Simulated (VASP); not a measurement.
Level of theory: LDA (Ceperley-Alder, Perdew-Zunger), VASP's LDA PAW potentials (set 64) (plane waves; VASP 6.6.1).

VASP input:

INCAR:
```
SYSTEM = FePt
PREC = Accurate
ENCUT = 520
EDIFF = 1E-7
NELM = 100
ALGO = Normal
LREAL = .FALSE.
LASPH = .TRUE.
ISMEAR = 0
SIGMA = 0.05
LMAXMIX = 6
ISPIN = 2
MAGMOM = 2.7 0.3
LORBIT = 11
LWAVE = .FALSE.
LCHARG = .FALSE.
ICHARG = 11
```

File KPOINTS:
```
k-points along high-symmetry lines
10
Line-mode
Reciprocal
  0.000000   0.000000   0.000000 ! GAMMA
  0.000000   0.500000   0.000000 ! X

  0.000000   0.500000   0.000000 ! X
  0.500000   0.500000   0.000000 ! M

  0.500000   0.500000   0.000000 ! M
  0.000000   0.000000   0.000000 ! GAMMA

  0.000000   0.000000   0.000000 ! GAMMA
  0.000000   0.000000   0.500000 ! Z

  0.000000   0.000000   0.500000 ! Z
  0.000000   0.500000   0.500000 ! R

  0.000000   0.500000   0.500000 ! R
  0.500000   0.500000   0.500000 ! A

  0.500000   0.500000   0.500000 ! A
  0.000000   0.000000   0.500000 ! Z

  0.000000   0.500000   0.000000 ! X
  0.000000   0.500000   0.500000 ! R

  0.500000   0.500000   0.000000 ! M
  0.500000   0.500000   0.500000 ! A
```

**POSCAR**
```
FePt
1.0
  2.6567494003   0.0000000000   0.0000000000
  0.0000000000   2.6567494003   0.0000000000
  0.0000000000   0.0000000000   3.6867716252
Fe Pt
1 1
Cartesian
  0.0000000000   0.0000000000   0.0000000000
  1.3283747001   1.3283747001   1.8433858126
```

POTCAR, in this order: Fe Pt (LDA.64 set). Program: vasp_std. Read from the step before: CHGCAR.

The run wrote:

**OSZICAR**
```
       N       E                     dE             d eps       ncg     rms          rms(c)
DAV:   1     0.919156282876E+02    0.91916E+02   -0.89062E+03  5656   0.139E+03
DAV:   2    -0.127230244075E+02   -0.10464E+03   -0.93420E+02  5589   0.261E+02
DAV:   3    -0.159436488437E+02   -0.32206E+01   -0.31316E+01  6723   0.555E+01
DAV:   4    -0.159794150712E+02   -0.35766E-01   -0.35746E-01  6528   0.492E+00
DAV:   5    -0.159805226843E+02   -0.11076E-02   -0.11076E-02  7156   0.959E-01
DAV:   6    -0.159805715023E+02   -0.48818E-04   -0.48817E-04  7148   0.151E-01
DAV:   7    -0.159805735960E+02   -0.20937E-05   -0.20936E-05  7327   0.320E-02
DAV:   8    -0.159805736971E+02   -0.10109E-06   -0.10163E-06  5848   0.487E-03
DAV:   9    -0.159805737027E+02   -0.55579E-08   -0.50321E-08  5326   0.124E-03
   1 F= -.15980574E+02 E0= -.15979273E+02  d E =-.260100E-02  mag=     3.0105
```

**OUTCAR**
```



 magnetization (x)

# of ion       s       p       d       tot
------------------------------------------
    1        0.001   0.008   2.679   2.688
    2       -0.012  -0.043   0.434   0.378
--------------------------------------------------
tot         -0.011  -0.035   3.113   3.067
```
(Selected blocks of OUTCAR.)

### OUTCAR
```
 val. band max:        9.5943294398   @ k =   0.0000   0.0000   0.2778

 cond. band min:       9.6047832388   @ k =   0.2778   0.2778   0.5000



 spin component 1

 k-point     1 :       0.0000    0.0000    0.0000
  band No.  band energies     occupation
      1      -0.7325      1.00000
      2       2.5901      1.00000
      3       2.6571      1.00000
      4       5.9185      1.00000
      5       5.9185      1.00000
      6       6.4951      1.00000
      7       7.5860      1.00000
      8       7.6823      1.00000
      9       9.0386      1.00000
     10       9.2681      1.00000
     11       9.2681      1.00000
     12      11.4514      0.00000
     13      19.6305      0.00000
     14      21.5900      0.00000
     15      21.5900      0.00000

 k-point     2 :       0.0000    0.0556    0.0000
  band No.  band energies     occupation
      1      -0.6453      1.00000
      2       2.6375      1.00000
      3       2.7200      1.00000
      4       5.8720      1.00000
      5       5.9444      1.00000
      6       6.5199      1.00000
      7       7.5594      1.00000
      8       7.6813      1.00000
      9       8.9173      1.00000
     10       8.9566      1.00000
     11       9.2444      1.00000
     12      11.8874      0.00000
     13      19.5637      0.00000
     14      21.1537      0.00000
     15      21.7553      0.00000

 k-point     3 :       0.0000    0.1111    0.0000
  band No.  band energies     occupation
      1      -0.3905      1.00000
      2       2.7464      1.00000
      3       2.9356      1.00000
      4       5.7344      1.00000
      5       6.0212      1.00000
      6       6.5848      1.00000
      7       7.4824      1.00000
      8       7.6872      1.00000
      9       8.2586      1.00000
     10       8.7309      1.00000
     11       9.1737      1.00000
     12      12.8049      0.00000
     13      19.1945      0.00000
     14      20.3143      0.00000
...
```

The density is held fixed in this step, so its total energy and stress have no physical meaning. The printed moments are summed over the k-points of the band path, not a uniform mesh, so they aren't the self-consistent ones. FePt is a metal here: the "val. band max" and "cond. band min" are only the levels nearest the Fermi level on this path, not the edges of a gap. Unless said otherwise, spin-orbit coupling is left out, though it shifts the bands of the heavy elements here.

The compound is FePt in the L1_0 structure. It was relaxed first, which changed the volume by -5 %.
